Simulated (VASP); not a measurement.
All values below come from RPBE GGA, VASP's PBE PAW potentials (set 64) (plane waves; VASP).

A VASP calculation is set up with these files.

INCAR:
```
# general
SYSTEM = AlB2
PREC   = Accurate
ENCUT  = 520
LREAL  = .FALSE.
LASPH  = .TRUE.   # aspherical one-centre terms

# electronic loop
EDIFF  = 1E-7
NELM   = 100   # most electronic steps
ALGO   = Normal   # blocked Davidson

# smearing
ISMEAR = 1   # Methfessel-Paxton
SIGMA  = 0.1

# functional
GGA    = RP

# ions
IBRION = 2   # conjugate gradients
NSW    = 30   # most ionic steps
ISIF   = 4   # ions and shape, fixed volume
EDIFFG = -0.01   # ionic stop

# output
LWAVE  = .FALSE.
LCHARG = .FALSE.
```

### KPOINTS
```
Automatic mesh
0
Gamma
12 12 9
0 0 0
```

File POSCAR:
```
AlB2
1.0
  1.4802011189  -2.5637830821   0.0000000000
  1.4802011189   2.5637830821   0.0000000000
  0.0000000000   0.0000000000   3.2454258552
Al B
1 2
Cart
  0.0000000000   0.0000000000   0.0000000000
  1.4802011189   0.8545960699   1.6227129276
  1.4802011189  -0.8545960699   1.6227129276
```

POTCAR, in this order: Al B (PBE.64 set). Program: vasp_std.

The resulting files:

**OSZICAR**
```
       N       E                     dE             d eps       ncg     rms          rms(c)
DAV:   1     0.813506149281E+01    0.81351E+01   -0.38926E+03  1560   0.868E+02
DAV:   2    -0.176168126291E+02   -0.25752E+02   -0.24658E+02  2096   0.128E+02
DAV:   3    -0.179485376883E+02   -0.33173E+00   -0.32887E+00  2072   0.173E+01
DAV:   4    -0.179492706974E+02   -0.73301E-03   -0.73296E-03  2288   0.702E-01
DAV:   5    -0.179492716409E+02   -0.94350E-06   -0.94554E-06  2184   0.188E-02    0.596E+00
DAV:   6    -0.165694224333E+02    0.13798E+01   -0.29024E+00  1752   0.102E+01    0.286E+00
DAV:   7    -0.163526557307E+02    0.21677E+00   -0.10596E+00  2064   0.615E+00    0.945E-01
DAV:   8    -0.163499375328E+02    0.27182E-02   -0.14815E-02  1720   0.136E+00    0.225E-01
DAV:   9    -0.163498209469E+02    0.11659E-03   -0.78111E-04  2360   0.199E-01    0.942E-02
DAV:  10    -0.163498270700E+02   -0.61231E-05   -0.13968E-05  1936   0.394E-02    0.267E-02
DAV:  11    -0.163498279716E+02   -0.90160E-06   -0.11571E-06  2144   0.122E-02    0.491E-03
DAV:  12    -0.163498278941E+02    0.77504E-07   -0.43573E-08  1624   0.174E-03
   1 F= -.16349828E+02 E0= -.16349886E+02  d E =-.163498E+02
       N       E                     dE             d eps       ncg     rms          rms(c)
DAV:   1    -0.163545131604E+02   -0.46852E-02   -0.10719E-01  2152   0.290E+00    0.214E-01
DAV:   2    -0.163521984939E+02    0.23147E-02   -0.56340E-03  1904   0.530E-01    0.105E-01
DAV:   3    -0.163517961527E+02    0.40234E-03   -0.19032E-03  2000   0.274E-01    0.327E-02
DAV:   4    -0.163517839942E+02    0.12158E-04   -0.46923E-05  1792   0.621E-02    0.122E-02
DAV:   5    -0.163517829633E+02    0.10310E-05   -0.39205E-06  2088   0.138E-02    0.437E-03
DAV:   6    -0.163517828739E+02    0.89416E-07   -0.47536E-07  1808   0.504E-03
   2 F= -.16351783E+02 E0= -.16351486E+02  d E =-.195498E-02
       N       E                     dE             d eps       ncg     rms          rms(c)
DAV:   1    -0.163529048406E+02   -0.11219E-02   -0.12683E-02  2184   0.992E-01    0.738E-02
DAV:   2    -0.163526165004E+02    0.28834E-03   -0.69841E-04  1912   0.186E-01    0.354E-02
DAV:   3    -0.163525671621E+02    0.49338E-04   -0.24650E-04  1936   0.983E-02    0.108E-02
DAV:   4    -0.163525667035E+02    0.45860E-06   -0.58281E-06  1816   0.220E-02    0.427E-03
DAV:   5    -0.163525667893E+02   -0.85802E-07   -0.62980E-07  1960   0.538E-03
   3 F= -.16352567E+02 E0= -.16352414E+02  d E =-.273890E-02
```

File OUTCAR:
```
------------------------ aborting loop because EDIFF is reached ----------------------------------------
  FORCE on cell =-STRESS in cart. coord.  units (eV):
  Direction    XX          YY          ZZ          XY          YZ          ZX
  --------------------------------------------------------------------------------------
  Total        1.8402728      1.8402721      1.8495871     -0.0000000      0.0000000     -0.0000000
  in kB      119.6986041    119.6985590    120.3044461     -0.0000000      0.0000000     -0.0000000
  external PRESSURE =     119.9005364 kB  Pullay stress =       0.0000000 kB
  volume of cell :       24.63
      direct lattice vectors                 reciprocal lattice vectors
     1.484769570 -2.571695849 -0.000000000     0.336752591 -0.194424236  0.000000000
     1.484769570  2.571695849 -0.000000000     0.336752591  0.194424236  0.000000000
    -0.000000000 -0.000000000  3.225485063     0.000000000  0.000000000  0.310030889
 POSITION                                       TOTAL-FORCE (eV/Angst)
 -----------------------------------------------------------------------------------
      0.00000     -0.00000      0.00000        -0.000000      0.000000      0.000000
      1.48477      0.85723      1.61274         0.000000      0.000000      0.000000
      1.48477     -0.85723      1.61274        -0.000000     -0.000000      0.000000
 -----------------------------------------------------------------------------------
    total drift:                                0.000000     -0.000000      0.000000
  FREE ENERGIE OF THE ION-ELECTRON SYSTEM (eV)
  ---------------------------------------------------
  free  energy   TOTEN  =       -16.3525667893 eV

  energy  without entropy=      -16.3521080225  energy(sigma->0) =      -16.35241387

 reached required accuracy - stopping structural energy minimisation
```
(Selected blocks of OUTCAR.)

CONTCAR:
```
AlB2
   1.00000000000000
     1.4847695703697987   -2.5716958491705366   -0.0000000000000000
     1.4847695703697987    2.5716958491705366   -0.0000000000000000
    -0.0000000000000000   -0.0000000000000000    3.2254850630689442
  Al              B
     1     2
Direct
     0.0000000000000000    0.0000000000000000    0.0000000000000000
     0.3333330000000032    0.6666669999999968    0.5000000000000000
     0.6666669999999968    0.3333330000000032    0.5000000000000000
```

The compound is AlB2 in the AlB2 type structure. This cell is one point of a volume scan, at 0.94 of the reference volume. Symmetry was kept, so distortions that lower it aren't found. The electron count is odd and the run is not spin-polarised, which forces a metal.
